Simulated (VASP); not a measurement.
The cell holds one SnS₂ (1T layered) monolayer, with vacuum along c. Ionisation potential and electron affinity count from the cell's own band edges, surface states included.

Input:

```xyz
3
Lattice="3.6448 0.0000 0.0000 -1.8224 3.1565 0.0000 0.0000 0.0000 19.4221" Properties=species:S:1:pos:R:3 pbc="T T T"
S      1.8224     1.0522     8.2372
S      0.0000     2.1043    11.1849
Sn     0.0000     0.0000     9.7110
```

Computed with PBEsol GGA, VASP's PBE PAW potentials (set 64) (plane waves; VASP). Settings: 400 eV cut-off, 12×12×1 Γ-centred mesh, Gaussian smearing of 0.050 eV, potentials S Sn_d.

### Question
Predict its energy to cut it from the bulk, per area, ionisation potential, electron affinity.

### Answer

```
Item                                          Result
----------------------------------------  ----------
energy to cut it from the bulk, per area  2.6 meV/Å²
ionisation potential                         6.74 eV
electron affinity                            5.20 eV
```

PBEsol was run without a dispersion correction. It misses the long-range van der Waals attraction that holds SnS₂ layers together, so the energy to cut the sheet from the bulk is far too low.
